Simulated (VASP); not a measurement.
# TiAs (P4/mmm) in VASP: further runs

The runs below take TiAs through single point, with PBE, PBEsol+D3(BJ), PBEsol.

All numbers are computed with VASP 6.6.1; they aren't measurements. Logs are shortened: lines on timing, memory, paths and dates and some standing lists are left out, and cuts for length are marked.

## 1. The cell of the first run

It takes space group P4/mmm (No. 123, tetragonal). Conventional cell: a = 3.634 Å, b = 3.634 Å, c = 2.846 Å, α = 90.00°, β = 90.00°, γ = 90.00°. Ti (site symmetry 4/mmm) has 4 As at 2.57 Å and 2 Ti at 2.85 Å within 3.4 Å. As (site symmetry 4/mmm) has 4 Ti at 2.57 Å and 2 As at 2.85 Å within 3.4 Å.

## 2. Single point, PBE

Input file INCAR:

```
PREC = Accurate ; ENCUT = 500
EDIFF = 1E-6 ; ISMEAR = -1
SIGMA = 0.05 ; LREAL = False
LASPH = True ; NELM = 120
ALGO = Normal ; ISIF = 2
LWAVE = False ; LCHARG = False
GGA = PE ; NBANDS = 16
GGA_COMPAT = False
```

Input file KPOINTS:

```
Automatic mesh
0
Gamma
  8 8 9
```

Input file POSCAR:

```
TiAs
1.0
    3.6335239647      0.0000000000      0.0000000000
    0.0000000000      3.6335239647      0.0000000000
    0.0000000000      0.0000000000      2.8462889763
Ti As
1 1
Direct
    0.0000000000      0.0000000000      0.0000000000
    0.5000000000      0.5000000000      0.0000000000
```

Potentials or basis: VASP PAW PBE potentials, release 64 (Ti_sv, As).

Started as:

```sh
$ cat potpaw_PBE.64/Ti_sv/POTCAR potpaw_PBE.64/As/POTCAR > POTCAR
$ mpirun -np 1 vasp_std > vasp.out
```

OUTCAR:

```text
PREC = Accurate
   ENCUT = 500
   EDIFF = 1E-6
   ISMEAR = -1
   LREAL = False
   LASPH = True
   NELM = 120
   ISIF = 2
   GGA = PE

 ion  position               nearest neighbor table
   1  0.000  0.000  0.000-   2 2.57   2 2.57   2 2.57   2 2.57
   2  0.500  0.500  0.000-   1 2.57   1 2.57   1 2.57   1 2.57

  LATTYP: Found a simple tetragonal cell.
 ALAT       =     3.6335239647
 C/A-ratio  =     0.7833411872

  Lattice vectors:

 A1 = (   3.6335239647,   0.0000000000,   0.0000000000)
 A2 = (   0.0000000000,   3.6335239647,   0.0000000000)
 A3 = (   0.0000000000,   0.0000000000,   2.8462889763)

Analysis of symmetry for initial positions (statically):
=====================================================================
 Subroutine PRICEL returns:
 Original cell was already a primitive cell.

 Routine SETGRP: Setting up the symmetry group for a
 simple tetragonal supercell.

 Subroutine GETGRP returns: Found 16 space group operations
 (whereof 16 operations were pure point group operations)
 out of a pool of 16 trial point group operations.

The static configuration has the point symmetry D_4h.

Analysis of symmetry for dynamics (positions and initial velocities):
=====================================================================
 Subroutine PRICEL returns:
 Original cell was already a primitive cell.

 Routine SETGRP: Setting up the symmetry group for a
 simple tetragonal supercell.

 Subroutine GETGRP returns: Found 16 space group operations
 (whereof 16 operations were pure point group operations)
 out of a pool of 16 trial point group operations.

The dynamic configuration has the point symmetry D_4h.

 Subroutine INISYM returns: Found 16 space group operations
 (whereof 16 operations are pure point group operations),
 and found     1 'primitive' translations

----------------------------------------------------------------------------------------

                                     Primitive cell

  volume of cell :      37.5781

  direct lattice vectors                    reciprocal lattice vectors
     3.633523965  0.000000000  0.000000000     0.275214918  0.000000000  0.000000000
     0.000000000  3.633523965  0.000000000     0.000000000  0.275214918  0.000000000
     0.000000000  0.000000000  2.846288976     0.000000000  0.000000000  0.351334671

  length of vectors
     3.633523965  3.633523965  2.846288976     0.275214918  0.275214918  0.351334671

  position of ions in fractional coordinates (direct lattice)
     0.000000000  0.000000000  0.000000000
     0.500000000  0.500000000  0.000000000

  ion indices of the primitive-cell ions
   primitive index   ion index
                 1           1
                 2           2

----------------------------------------------------------------------------------------

 KPOINTS: Automatic mesh

Automatic generation of k-mesh.
 Grid dimensions read from file:
 generate k-points for:    8    8    9

 Generating k-lattice:

  Cartesian coordinates                     Fractional coordinates (reciprocal lattice)
     0.034401865  0.000000000  0.000000000     0.125000000  0.000000000  0.000000000
     0.000000000  0.034401865  0.000000000     0.000000000  0.125000000  0.000000000
     0.000000000  0.000000000  0.039037186     0.000000000  0.000000000  0.111111111

  Length of vectors
     0.034401865  0.034401865  0.039037186

  Shift w.r.t. Gamma in fractional coordinates (k-lattice)
     0.000000000  0.000000000  0.000000000

 Subroutine IBZKPT returns following result:
 ===========================================

 Found     75 irreducible k-points:

 Following reciprocal coordinates:
            Coordinates               Weight
  0.000000  0.000000  0.000000      1.000000
  0.125000  0.000000  0.000000      4.000000
  0.250000  0.000000  0.000000      4.000000
  0.375000  0.000000  0.000000      4.000000
  0.500000  0.000000  0.000000      2.000000
  0.125000  0.125000  0.000000      4.000000
[... 16 lines left out ...]
  0.375000  0.125000  0.111111     16.000000
  0.500000  0.125000  0.111111      8.000000
 [... further k-points ...]
   k-points           NKPTS =     75   k-points in BZ     NKDIM =     75   number of bands    NBANDS=     16
   number of dos      NEDOS =    301   number of ions     NIONS =      2
   total plane-waves  NPLWV =  18816
   dimension x,y,z NGX =    28 NGY =   28 NGZ =   24
   dimension x,y,z NGXF=    56 NGYF=   56 NGZF=   48
   ions per type =               1   1
   NGX,Y,Z   is equivalent  to a cutoff of  12.81, 12.81, 14.02 a.u.
   NGXF,Y,Z  is equivalent  to a cutoff of  25.62, 25.62, 28.04 a.u.
 SYSTEM =  unknown system
   PREC   = accura    normal or accurate (medium, high low for compatibility)
   ISTART =      0    job   : 0-new  1-cont  2-samecut
   ICHARG =      2    charge: 1-file 2-atom 10-const
   ISPIN  =      1    spin polarized calculation?
   LNONCOLLINEAR =      F non collinear calculations
   LSORBIT =      F    spin-orbit coupling
   LASPH  =      T    aspherical Exc in radial PAW
   ENCUT  =  500.0 eV  36.75 Ry    6.06 a.u.   6.62  6.62  5.19*2*pi/ulx,y,z
   NELM   =    120;   NELMIN=  2; NELMDL= -5     # of ELM steps
   EDIFF  = 0.1E-05   stopping-criterion for ELM
   LREAL  =      F    real-space projection
   EDIFFG = 0.1E-04   stopping-criterion for IOM
   NSW    =      0    number of steps for IOM
   IBRION =     -1    ionic relax: 0-MD 1-quasi-New 2-CG
   NFREE  =      0    steps in history (QN), initial steepest desc. (CG)
   ISIF   =      2    stress and relaxation
   ISYM   =      2    0-nonsym 1-usesym 2-fastsym
   POTIM  = 0.5000    time-step for ionic-motion
   TEBEG  =    0.0;   TEEND  =   0.0 temperature during run
   PSTRESS=    0.0 pullay stress
   NELECT =      17.0000    total number of electrons
   NUPDOWN=      -1.0000    fix difference up-down
   EMIN   =  10.00;   EMAX   =-10.00  energy-range for DOS
   EFERMI =   0.00;   METHOD = LEGACY
   ISMEAR =    -1;   SIGMA  =   0.05  broadening in eV -4-tet -1-fermi 0-gaus
   EFERMI_NEDOS =   21; number of points for ismear=-14 and -15
   IALGO  =     38    algorithm
   IMIX   =      4    mixing-type and parameters
     AMIX     =   0.40;   BMIX     =  1.00
     AMIX_MAG =   1.60;   BMIX_MAG =  1.00
  volume/ion in A,a.u.               =      18.79       126.79
  Fermi-wavevector in a.u.,A,eV,Ry     =   1.256742  2.374898 21.489047  1.579400
  Thomas-Fermi vector in A             =   2.390435
   LORBIT       =      0    0 simple, 1 ext, 2 COOP (PROOUT), +10 PAW based schemes
   GGA     = PE    functional components
   LHFCALC =     F    Hartree Fock is set to
   AEXX    =    0.0000 exact exchange contribution
   IVDW    =     0    specifies the selected vdW correction
   LEPSILON=     F    determine dielectric tensor
   LRPA    =     F    only Hartree local field effects (RPA)
 non-spin polarized calculation
  energy-cutoff  :      500.00
  volume of cell :       37.58
 maximum number of plane-waves:       979
 NGX is ok and might be reduce to    28
   NGX = 13   NGY = 13   NGZ = 11

 number of electron      16.9999996 magnetization

 Free energy of the ion-electron system (eV)
  ---------------------------------------------------
  ext. energy  EPLUGINS =         0.00000000
  ---------------------------------------------------
  free energy    TOTEN  =       -12.97926587 eV

  energy without entropy =      -12.95934789  energy(sigma->0) =      -12.96930688

 E-fermi :   7.2177     XC(G=0): -10.8183

 val. band max:        7.2001818278   @ k =   0.5000   0.5000   0.2222
 cond. band min:       7.2188791750   @ k =   0.2500   0.2500   0.3333
 fundamental gap:      0.0186973472
 Fermi energy:         7.2177361883

 k-point     1 :       0.0000    0.0000    0.0000
  band No.  band energies     occupation
      1     -50.0355      2.00000
      2     -26.3720      2.00000
      3     -26.3720      2.00000
      4     -25.9487      2.00000
      5      -5.9026      2.00000
      6       5.5988      2.00000
[... 8 lines left out ...]
     15      15.5591      0.00000
     16      17.5027      0.00000

 k-point     2 :       0.1250    0.0000    0.0000
  band No.  band energies     occupation
      1     -50.0351      2.00000
      2     -26.3797      2.00000
      3     -26.3706      2.00000
      4     -25.9483      2.00000
      5      -5.7733      2.00000
      6       4.2630      2.00000
[... 8 lines left out ...]
     15      15.4495      0.00000
     16      17.4263      0.00000

 k-point     3 :       0.2500    0.0000    0.0000
  band No.  band energies     occupation
      1     -50.0341      2.00000
      2     -26.3984      2.00000
      3     -26.3671      2.00000
      4     -25.9474      2.00000
      5      -5.4258      2.00000
      6       2.6469      2.00000
[... 8 lines left out ...]
     15      15.7211      0.00000
     16      17.0951      0.00000

 k-point     4 :       0.3750    0.0000    0.0000
  band No.  band energies     occupation
      1     -50.0332      2.00000
      2     -26.4169      2.00000
      3     -26.3637      2.00000
      4     -25.9465      2.00000
      5      -5.0066      2.00000
      6       1.3865      2.00000
[... 8 lines left out ...]
     15      15.3133      0.00000
     16      16.8041      0.00000

 k-point     5 :       0.5000    0.0000    0.0000
  band No.  band energies     occupation
      1     -50.0328      2.00000
      2     -26.4246      2.00000
      3     -26.3623      2.00000
      4     -25.9461      2.00000
      5      -4.8008      2.00000
      6       0.8913      2.00000
[... 8 lines left out ...]
     15      14.1633      0.00000
     16      17.0415      0.00000

 k-point     6 :       0.1250    0.1250    0.0000
  band No.  band energies     occupation
      1     -50.0347      2.00000
      2     -26.3784      2.00000
      3     -26.3781      2.00000
      4     -25.9480      2.00000
      5      -5.6534      2.00000
      6       4.0626      2.00000
[... 8 lines left out ...]
     15      15.4177      0.00000
     16      17.1441      0.00000

 k-point     7 :       0.2500    0.1250    0.0000
  band No.  band energies     occupation
      1     -50.0337      2.00000
      2     -26.3969      2.00000
      3     -26.3748      2.00000
      4     -25.9471      2.00000
      5      -5.3342      2.00000
      6       2.6698      2.00000
[... 8 lines left out ...]
     15      15.4219      0.00000
     16      16.0587      0.00000

 k-point     8 :       0.3750    0.1250    0.0000
  band No.  band energies     occupation
      1     -50.0327      2.00000
      2     -26.4154      2.00000
      3     -26.3714      2.00000
      4     -25.9462      2.00000
      5      -4.9559      2.00000
      6       1.5277      2.00000
[... 8 lines left out ...]
     15      14.3092      0.00000
     16      17.2678      0.00000

 k-point     9 :       0.5000    0.1250    0.0000
  band No.  band energies     occupation
      1     -50.0323      2.00000
      2     -26.4231      2.00000
      3     -26.3699      2.00000
      4     -25.9458      2.00000
      5      -4.7738      2.00000
      6       1.0805      2.00000
[... 8 lines left out ...]
     15      13.6325      0.00000
     16      17.2621      0.00000
[... 172 lines left out ...]
 k-point    19 :       0.3750    0.0000    0.1111
  band No.  band energies     occupation
      1     -50.0273      2.00000
      2     -26.4111      2.00000
      3     -26.3585      2.00000
      4     -25.9964      2.00000
      5      -4.8145      2.00000
      6       1.5846      2.00000
[... 8 lines left out ...]
     15      15.6798      0.00000
     16      16.5599      0.00000

 k-point    20 :       0.5000    0.0000    0.1111
  band No.  band energies     occupation
      1     -50.0269      2.00000
      2     -26.4186      2.00000
      3     -26.3571      2.00000
      4     -25.9960      2.00000
      5      -4.6105      2.00000
      6       1.0931      2.00000
[... 8 lines left out ...]
     15      14.6201      0.00000
     16      16.7879      0.00000

 k-point    21 :       0.1250    0.1250    0.1111
  band No.  band energies     occupation
      1     -50.0288      2.00000
      2     -26.3731      2.00000
      3     -26.3728      2.00000
      4     -25.9981      2.00000
      5      -5.4567      2.00000
      6       4.2410      2.00000
[... 8 lines left out ...]
     15      15.4975      0.00000
     16      17.5426      0.00000

 k-point    22 :       0.2500    0.1250    0.1111
  band No.  band energies     occupation
      1     -50.0278      2.00000
      2     -26.3913      2.00000
      3     -26.3695      2.00000
      4     -25.9970      2.00000
      5      -5.1396      2.00000
      6       2.8552      2.00000
[... 8 lines left out ...]
     15      15.5260      0.00000
     16      16.2428      0.00000

 k-point    23 :       0.3750    0.1250    0.1111
  band No.  band energies     occupation
      1     -50.0268      2.00000
      2     -26.4096      2.00000
      3     -26.3661      2.00000
      4     -25.9960      2.00000
      5      -4.7643      2.00000
      6       1.7232      2.00000
[... 8 lines left out ...]
     15      14.4868      0.00000
     16      17.2234      0.00000

 k-point    24 :       0.5000    0.1250    0.1111
  band No.  band energies     occupation
      1     -50.0264      2.00000
      2     -26.4172      2.00000
      3     -26.3647      2.00000
      4     -25.9956      2.00000
      5      -4.5839      2.00000
      6       1.2798      2.00000
[... 8 lines left out ...]
     15      13.8775      0.00000
     16      17.4011      0.00000

 [... further k-points ...]

------------------------ aborting loop because EDIFF is reached ----------------------------------------

  FORCE on cell =-STRESS in cart. coord.  units (eV):
  Direction    XX          YY          ZZ          XY          YZ          ZX
  --------------------------------------------------------------------------------------
  -------------------------------------------------------------------------------------
  Total       -0.1003887     -0.1003887      0.8405869      0.0000000     -0.0000000      0.0000000
  in kB       -4.2801619     -4.2801619     35.8391884      0.0000000     -0.0000000      0.0000000
  external PRESSURE =       9.0929548 kB  Pullay stress =       0.0000000 kB

 VOLUME and BASIS-vectors are now :
 -----------------------------------------------------------------------------
  energy-cutoff  :      500.00
  volume of cell :       37.58
      direct lattice vectors                 reciprocal lattice vectors
     3.633523965  0.000000000  0.000000000     0.275214918  0.000000000  0.000000000
     0.000000000  3.633523965  0.000000000     0.000000000  0.275214918  0.000000000
     0.000000000  0.000000000  2.846288976     0.000000000  0.000000000  0.351334671

 POSITION                                       TOTAL-FORCE (eV/Angst)
 -----------------------------------------------------------------------------------
      0.00000      0.00000      0.00000         0.000000      0.000000      0.000000
      1.81676      1.81676      0.00000         0.000000      0.000000      0.000000
 -----------------------------------------------------------------------------------
    total drift:                               -0.000000     -0.000000     -0.000000

  FREE ENERGIE OF THE ION-ELECTRON SYSTEM (eV)
  ---------------------------------------------------
  free  energy   TOTEN  =       -12.9792658722 eV

  energy  without entropy=      -12.9593478870  energy(sigma->0) =      -12.96930688
```

Run time: 43 s. Hardware: 1 thread of Intel Xeon 8481C, shared host; peak memory 0.18 GiB.

Results:

```yaml
Free_energy: -12.9793 eV
Pressure: 0.9 GPa
Band_gap_on_the_k_mesh: zero (an odd number of electrons rules out a gap without spin polarisation)
```

Stress tensor (GPa, compression positive):
```
-0.43  0.00  0.00
 0.00 -0.43  0.00
 0.00  0.00  3.58
```

Levels at points of the mesh, in eV from the Fermi level:
```tsv
k point	band 4	band 5	band 6	band 7	band 8	band 9	band 10	band 11	band 12	band 13
(0.00, 0.00, 0.00)	-33.17	-13.12	-1.62	-1.58	-1.38	-1.38	0.23	2.00	2.00	3.16
(0.50, 0.00, 0.00)	-33.16	-12.02	-6.33	-3.30	-1.24	1.15	1.24	2.04	4.12	5.02
(0.50, 0.50, 0.00)	-33.16	-11.82	-4.61	-4.61	-1.42	1.48	1.70	1.70	1.81	1.95
```

Caveat: an odd number of electrons without spin polarisation forces a metal; a magnetic or distorted state may lie lower.

## 3. Single point, PBEsol+D3(BJ)

This run uses another cell than the first one, of 17.43 Å³/atom.

Input file INCAR:

```
SYSTEM = TiAs
ALGO     = Normal         ! electronic algorithm
EDIFF    = 1E-6           ! SCF threshold, eV
ENCUT    = 500            ! plane-wave cutoff, eV
GGA      = PS             ! functional
GGA_COMPAT= .FALSE.      
ISIF     = 2              ! what is computed and relaxed
ISMEAR   = -1             ! smearing method
IVDW     = 12             ! dispersion correction
LASPH    = .TRUE.         ! aspherical terms in the spheres
LCHARG   = .TRUE.         ! write CHGCAR
LELF     = .TRUE.         ! ELF
LREAL    = .FALSE.        ! projectors in reciprocal space
LVHAR    = .TRUE.       
LWAVE    = .FALSE.        ! write WAVECAR
NBANDS   = 16             ! bands
NELM     = 120            ! most SCF steps
PREC     = Accurate       ! precision mode
SIGMA    = 0.05           ! smearing width, eV
```

Input file KPOINTS:

```
k-points
0
G
  8 8 9
  0 0 0
```

Input file POSCAR:

```
TiAs
1.0
    3.5368156367      0.0000000000      0.0000000000
    0.0000000000      3.5368156367      0.0000000000
    0.0000000000      0.0000000000      2.7860923189
Ti As
1 1
Direct
    0.0000000000      0.0000000000      0.0000000000
    0.5000000000      0.5000000000      0.0000000000
```

Potentials or basis: VASP PAW PBE potentials, release 64 (Ti_sv, As).

Started as:

```sh
$ cat potpaw_PBE.64/Ti_sv/POTCAR potpaw_PBE.64/As/POTCAR > POTCAR
$ mpirun -np 1 vasp_std > vasp.out
```

Run time: 23 s. Hardware: 1 thread of Intel Xeon (Emerald Rapids), shared host; peak memory 0.18 GiB.

The run converged. Its results:

* Free energy: -14.9889 eV
* Pressure: 0.2 GPa
* Band gap on the k mesh: zero (an odd number of electrons rules out a gap without spin polarisation)
* Dispersion energy per atom: -0.522 eV

Stress tensor (GPa, compression positive):
```
0.28 0.00 0.00
0.00 0.28 0.00
0.00 0.00 0.12
```

Levels at points of the mesh, in eV from the Fermi level:
```csv
k point,band 4,band 5,band 6,band 7,band 8,band 9,band 10,band 11,band 12,band 13
"(0.00, 0.00, 0.00)",-32.84,-13.54,-1.87,-1.63,-1.31,-1.31,0.30,2.20,2.20,3.68
"(0.50, 0.00, 0.00)",-32.84,-12.26,-6.69,-3.48,-1.29,1.21,1.41,2.25,4.36,5.64
"(0.50, 0.50, 0.00)",-32.83,-12.10,-4.81,-4.81,-1.42,1.67,1.84,1.84,2.08,2.27
```

Caveat: the PAW data sets were made with another functional, which shifts forces and pressure a little; an odd number of electrons without spin polarisation forces a metal; a magnetic or distorted state may lie lower.

(Continued in part 2 of 2.)

The gap in the log of VASP goes by the Fermi energy; the results here count the filled bands.